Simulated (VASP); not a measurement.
VASP runs on CeO₂ (space group Fm-3m) share one base input (PBE GGA, plane waves, VASP's PBE PAW potentials (set 64)) and change the settings named in each case.

**INCAR**
```
SYSTEM  =  CeO2
PREC  =  Accurate; ENCUT  =  400; LREAL  =  .FALSE.
LASPH  =  .TRUE.
EDIFF  =  1E-6; NELM  =  100; ALGO  =  Normal
LMAXMIX  =  6
ISMEAR  =  -1; SIGMA  =  0.05
GGA  =  PE
ISIF  =  2
LWAVE  =  .FALSE.; LCHARG  =  .FALSE.
```

### KPOINTS
```
Automatic mesh
0
Gamma
9 9 9
0 0 0
```

POSCAR:
```
CeO2
3.8365410
  0.0000000000   0.7071067402   0.7071067402
  0.7071067402   0.0000000000   0.7071067402
  0.7071067402   0.7071067402   0.0000000000
Ce O
1 2
Cart
  0.0000000000   0.0000000000   0.0000000000
  0.3535533701   0.3535533701   0.3535533701
  1.0606601102   1.0606601102   1.0606601102
```

POTCAR, in this order: Ce O (PBE.64 set). Program: vasp_std.

```
change                                                                                                                          E(σ→0) (eV/atom)  pressure (GPa)
------------------------------------------------------------------------------------------------------------------------------  ----------------  --------------
base run                                                                                                                                 -8.7542           -1.21
GGA removed, POTCAR Ce O (LDA.64 set)                                                                                                    -9.6236          -11.62
GGA_COMPAT = .FALSE., LNONCOLLINEAR = .TRUE., LSORBIT = .TRUE., MAGMOM = 0.0 0.0 0.0 0.0 0.0 0.0 0.0 0.0 0.0, program vasp_ncl           -8.8652      (withheld)
KPOINTS 6×6×6 Γ-centred mesh                                                                                                             -8.7533           -1.29
LDAU = .TRUE., LDAUJ = 0 0, LDAUL = 3 -1, LDAUTYPE = 2, LDAUU = 8.0 0                                                                    -7.8055      (withheld)
```

Problem. Fill in the missing entries.

Solution. 
- LDAU = .TRUE., LDAUJ = 0 0, LDAUL = 3 -1, LDAUTYPE = 2, LDAUU = 8.0 0, pressure (GPa): 6.00
- GGA_COMPAT = .FALSE., LNONCOLLINEAR = .TRUE., LSORBIT = .TRUE., MAGMOM = 0.0 0.0 0.0 0.0 0.0 0.0 0.0 0.0 0.0, program vasp_ncl, pressure (GPa): -1.24

Energies of different potentials or functionals have different zeros.  At 400 eV the pressure can carry a Pulay error.

Left out are runs that ran out of time, are held back, or changed the cell or the kind of run, fixed moments of cells without a moment, rows past the twelfth, gaps on odd meshes, pressures of charged cells and columns that move by less than the noise.

The structure is a typed CeO2 crystal (Fm-3m). The cell was not relaxed at this level, its lattice was scaled by up to 2.5 %.
